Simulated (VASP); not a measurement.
Computed with PBEsol GGA, VASP's PBE PAW potentials (set 64) (plane waves; VASP 6.6.1).

VASP input:

### INCAR
```
ALGO  =  Normal
DIPOL  =  0.5 0.5 0.5
EDIFF  =  1E-6
ENCUT  =  450
GGA  =  PS
IDIPOL  =  3
ISMEAR  =  0
LASPH  =  T
LCHARG  =  F
LDIPOL  =  T
LORBIT  =  11
LREAL  =  F
LVHAR  =  T
LWAVE  =  F
NELM  =  100
NELMIN  =  4
PREC  =  Normal
SIGMA  =  0.05
SYSTEM  =  AlN(110) slab
```

**KPOINTS**
```
K-points
0
Gamma
  5 7 1
```

POSCAR:
```
AlN(110) slab
1.0
  4.3775219156   0.0000000000   0.0000000000
  0.0000000000   3.0953757295   0.0000000000
  0.0000000000   0.0000000000  24.2776395987
Al N
6 6
Cartesian
  4.2143547915   0.0000000000  15.8086429115
  2.2105240869   1.5476878648  14.5096328765
  0.0238757071   0.0000000000  12.8971666208
  2.2126366649   1.5476878648  11.3804729779
  0.0217631291   0.0000000000   9.7680067222
  2.0255938337   1.5476878648   8.4689966872
  1.1335252788   0.0000000000  14.4686204220
  3.3404499925   1.5476878648  15.9994446587
  1.1154554116   0.0000000000  11.3590241931
  3.3042163694   1.5476878648  12.9186154056
  1.1516890347   0.0000000000   8.2781949400
  3.3222862366   1.5476878648   9.8090191767
```

POTCAR, in this order: Al N (PBE.64 set). Program: vasp_std. Read from the step before: WAVECAR.

Output of the run:

### OUTCAR
```
 ion  position               nearest neighbor table
   1  0.963  0.000  0.651-   8 1.79   8 1.79   7 1.86   2 2.85   2 2.85   3 2.92   2 3.12   2 3.12
  LATTYP: Found a simple orthorhombic cell.
 ALAT       =     3.0953757295
 B/A-ratio  =     1.4142134261
 C/A-ratio  =     7.8431963420
 Subroutine PRICEL returns:
 Original cell was already a primitive cell.
 Subroutine GETGRP returns: Found  4 space group operations
The static configuration has the point symmetry C_1h.
 The point group associated with its full space group is C_2v.
The dynamic configuration has the point symmetry C_1h.
 Subroutine INISYM returns: Found  4 space group operations
 Subroutine IBZKPT returns following result:
 Found     12 irreducible k-points:

 Following reciprocal coordinates:
            Coordinates               Weight
  0.000000  0.000000  0.000000      1.000000
  0.200000  0.000000  0.000000      2.000000
  0.400000  0.000000  0.000000      2.000000
  0.000000  0.142857  0.000000      2.000000
  0.200000  0.142857  0.000000      4.000000
  0.400000  0.142857  0.000000      4.000000
  0.000000  0.285714  0.000000      2.000000
  0.200000  0.285714  0.000000      4.000000
  0.400000  0.285714  0.000000      4.000000
  0.000000  0.428571  0.000000      2.000000
  0.200000  0.428571  0.000000      4.000000
  0.400000  0.428571  0.000000      4.000000
   k-points           NKPTS =     12   k-points in BZ     NKDIM =     12   number of bands    NBANDS=     31
   number of dos      NEDOS =    301   number of ions     NIONS =     12
   total plane-waves  NPLWV =  48384
   dimension x,y,z NGX =    24 NGY =   16 NGZ =  126
   dimension x,y,z NGXF=    48 NGYF=   32 NGZF=  252
   ions per type =               6   6
   PREC   = normal    normal or accurate (medium, high low for compatibility)
   ISTART =      1    job   : 0-new  1-cont  2-samecut
   ICHARG =      0    charge: 1-file 2-atom 10-const
   ISPIN  =      1    spin polarized calculation?
...
```

OSZICAR:
```
       N       E                     dE             d eps       ncg     rms          rms(c)
DAV:   1    -0.895618677250E+02   -0.89562E+02   -0.13540E-05   944   0.383E-02    0.563E-03
DAV:   2    -0.895618659913E+02    0.17337E-05   -0.53505E-06   855   0.202E-02    0.219E-03
DAV:   3    -0.895618658699E+02    0.12141E-06   -0.27983E-06   738   0.117E-02    0.165E-03
DAV:   4    -0.895618658752E+02   -0.52823E-08   -0.55064E-07   505   0.544E-03
   1 F= -.89561866E+02 E0= -.89561866E+02  d E =-.543272E-16
```

**OUTCAR**
```
------------------------ aborting loop because EDIFF is reached ----------------------------------------
  FORCE on cell =-STRESS in cart. coord.  units (eV):
  Direction    XX          YY          ZZ          XY          YZ          ZX
  --------------------------------------------------------------------------------------
  Total       -0.5867115      2.4703983     -0.6796781      0.0000000      0.0000000      0.0000000
  in kB       -2.8575050     12.0317667     -3.3102871      0.0000000      0.0000000      0.0000000
  external PRESSURE =       1.9546582 kB  Pullay stress =       0.0000000 kB
  volume of cell :      328.96
      direct lattice vectors                 reciprocal lattice vectors
     4.377521916  0.000000000  0.000000000     0.228439747  0.000000000  0.000000000
     0.000000000  3.095375730  0.000000000     0.000000000  0.323062558  0.000000000
     0.000000000  0.000000000 24.277639599     0.000000000  0.000000000  0.041190166
 POSITION                                       TOTAL-FORCE (eV/Angst)
 -----------------------------------------------------------------------------------
      4.21435      0.00000     15.80864        -0.006300      0.000000      0.003542
      2.21052      1.54769     14.50963         0.018673      0.000000      0.005634
      0.02388      0.00000     12.89717        -0.001553      0.000000     -0.001048
      2.21264      1.54769     11.38047        -0.001553      0.000000      0.001048
      0.02176      0.00000      9.76801         0.018673      0.000000     -0.005634
      2.02559      1.54769      8.46900        -0.006300      0.000000     -0.003542
      1.13353      0.00000     14.46862        -0.008226      0.000000     -0.019420
      3.34045      1.54769     15.99944         0.000523      0.000000      0.000227
      1.11546      0.00000     11.35902        -0.003116      0.000000      0.000043
      3.30422      1.54769     12.91862        -0.003116      0.000000     -0.000043
      1.15169      0.00000      8.27819         0.000523      0.000000     -0.000227
      3.32229      1.54769      9.80902        -0.008226      0.000000      0.019420
 -----------------------------------------------------------------------------------
    total drift:                                0.005329      0.000000      0.000006
  FREE ENERGIE OF THE ION-ELECTRON SYSTEM (eV)
  ---------------------------------------------------
  free  energy   TOTEN  =       -89.5618658752 eV

  energy  without entropy=      -89.5618658752  energy(sigma->0) =      -89.56186588

 total charge

# of ion       s       p       d       tot
------------------------------------------
    1        0.404   0.444   0.000   0.848
    2        0.368   0.446   0.000   0.814
    3        0.369   0.442   0.000   0.812
    4        0.369   0.442   0.000   0.812
    5        0.368   0.446   0.000   0.814
    6        0.404   0.444   0.000   0.848
    7        1.228   2.604   0.000   3.831
    8        1.239   2.552   0.000   3.790
    9        1.224   2.596   0.000   3.821
   10        1.224   2.596   0.000   3.821
   11        1.239   2.552   0.000   3.790
   12        1.228   2.604   0.000   3.831
--------------------------------------------------
tot          9.664  18.168   0.000  27.832
```
(Selected blocks of OUTCAR.)

File OUTCAR:
```
 val. band max:       -1.1314073509   @ k =   0.4000   0.4286   0.0000

 cond. band min:       1.4891688858   @ k =   0.0000   0.0000   0.0000


 Fermi energy:        -0.8498172738

 k-point     1 :       0.0000    0.0000    0.0000
  band No.  band energies     occupation
      1     -16.3584      2.00000
      2     -15.7769      2.00000
      3     -14.8029      2.00000
      4     -13.9726      2.00000
      5     -13.7204      2.00000
      6     -13.6780      2.00000
      7      -6.3617      2.00000
      8      -5.8054      2.00000
      9      -5.7445      2.00000
     10      -5.3700      2.00000
     11      -4.4598      2.00000
     12      -4.4389      2.00000
     13      -3.7846      2.00000
     14      -3.3090      2.00000
     15      -3.2839      2.00000
     16      -2.9646      2.00000
     17      -2.6379      2.00000
     18      -2.3638      2.00000
     19      -2.3514      2.00000
     20      -1.9297      2.00000
     21      -1.7712      2.00000
     22      -1.6608      2.00000
     23      -1.4838      2.00000
     24      -1.4184      2.00000
     25       1.4892      0.00000
     26       1.9835      0.00000
     27       2.1892      0.00000
     28       3.4164      0.00000
     29       3.9835      0.00000
     30       4.5836      0.00000
     31       4.6133      0.00000

 k-point     2 :       0.2000    0.0000    0.0000
  band No.  band energies     occupation
      1     -16.1698      2.00000
      2     -15.6174      2.00000
      3     -14.7239      2.00000
      4     -14.1606      2.00000
      5     -13.8936      2.00000
      6     -13.8703      2.00000
      7      -6.4629      2.00000
      8      -6.4399      2.00000
      9      -6.0973      2.00000
     10      -5.3263      2.00000
     11      -4.2519      2.00000
     12      -4.0605      2.00000
     13      -3.4793      2.00000
     14      -3.1758      2.00000
     15      -3.1265      2.00000
     16      -2.8599      2.00000
     17      -2.5414      2.00000
...
```

At this cut-off the stress carries a Pulay error, which pulls relaxed volumes low.

The cell is a thin slab with vacuum, built from AlN (zinc blende, a metastable form; wurtzite is the usual one): (110) face.
